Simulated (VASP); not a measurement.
SnGeTe3, 10 atoms in the cell. The typed cell holds 10 atoms: a = 8.536 Å, b = 8.317 Å, c = 8.429 Å, α = 49.06°, β = 49.95°, γ = 51.41°. The cell was built by a generator and needn't be a form met in nature.

```yaml
Program: VASP 6.6.1
Task: relaxation of cell and atoms
Functional: PBE
Potentials_or_basis: VASP PAW PBE potentials, release 64 (Sn_d, Ge_d, Te)
Cutoff: 520 eV
k_mesh: 4 × 4 × 4
Occupations: gaussian, width 0.15 eV
Spin: no spin polarisation
Further_INCAR_settings: PREC = Normal; LREAL = Auto; ALGO = Fast; EDIFF = 1e-05; ISYM = 0; IBRION = 2; EDIFFG = -0.03; NSW = 110; ISIF = 3
```

Potentials or basis: VASP PAW PBE potentials, release 64 (Sn_d, Ge_d, Te).

Run with:

```sh
$ cat potpaw_PBE.64/Sn_d/POTCAR potpaw_PBE.64/Ge_d/POTCAR potpaw_PBE.64/Te/POTCAR > POTCAR
$ mpirun -np 8 vasp_std > vasp.out
```

Hardware: 8 MPI ranks on Intel(R) Xeon(R) Platinum 8488C (Sapphire Rapids) (shared host).

**Question.** How long does it take, and how much memory?

**Answer.** It took 37 min on 8 MPI ranks on Intel(R) Xeon(R) Platinum 8488C (Sapphire Rapids) (shared host), peak memory 0.65 GiB a rank. Counts: scf iterations 357, k points 36, ion steps 44.
